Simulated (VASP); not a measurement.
OSZICAR of a VASP run on LiCl (rock salt):

### OSZICAR
```
       N       E                     dE             d eps       ncg     rms          rms(c)
DAV:   1     0.464017718990E+02    0.46402E+02   -0.45126E+03  1062   0.112E+03
DAV:   2    -0.535404277987E+01   -0.51756E+02   -0.49940E+02  1449   0.171E+02
DAV:   3    -0.740668404870E+01   -0.20526E+01   -0.20496E+01  1286   0.403E+01
DAV:   4    -0.745040270145E+01   -0.43719E-01   -0.43668E-01  1595   0.603E+00
DAV:   5    -0.745098118381E+01   -0.57848E-03   -0.57847E-03  1385   0.642E-01    0.238E+00
DAV:   6    -0.738015261416E+01    0.70829E-01   -0.17641E-01  1180   0.242E+00    0.171E+00
DAV:   7    -0.738131523804E+01   -0.11626E-02   -0.57666E-02  1542   0.158E+00    0.922E-01
DAV:   8    -0.738557356404E+01   -0.42583E-02   -0.90106E-03  1166   0.826E-01    0.145E-01
DAV:   9    -0.738556026977E+01    0.13294E-04   -0.30387E-04  1367   0.159E-01    0.453E-02
DAV:  10    -0.738563776036E+01   -0.77491E-04   -0.11878E-04  1148   0.987E-02    0.254E-02
DAV:  11    -0.738563967836E+01   -0.19180E-05   -0.67700E-06  1627   0.231E-02    0.444E-03
DAV:  12    -0.738564029213E+01   -0.61377E-06   -0.37508E-07  1213   0.537E-03    0.459E-03
DAV:  13    -0.738564004451E+01    0.24762E-06   -0.21380E-07  1163   0.366E-03    0.204E-04
DAV:  14    -0.738564006587E+01   -0.21359E-07   -0.45737E-09   575   0.718E-04
   1 F= -.73856401E+01 E0= -.73856401E+01  d E =-.203365E-18
```

**Question.** Which electronic solver shows in the log?

**Answer.** It is blocked Davidson (ALGO = Normal, or the opening steps of other solvers). The INCAR had ALGO = Normal.

**Question.** Can the final energy be trusted as converged?

**Answer.** The calculation finished and met its thresholds. It stopped with EDIFF = 1E-7, NELM = 100 (PBE GGA, plane waves, VASP's PBE PAW potentials (set 64)).

The compound is LiCl in the rock salt structure. This cell was strained or had an atom moved on purpose.
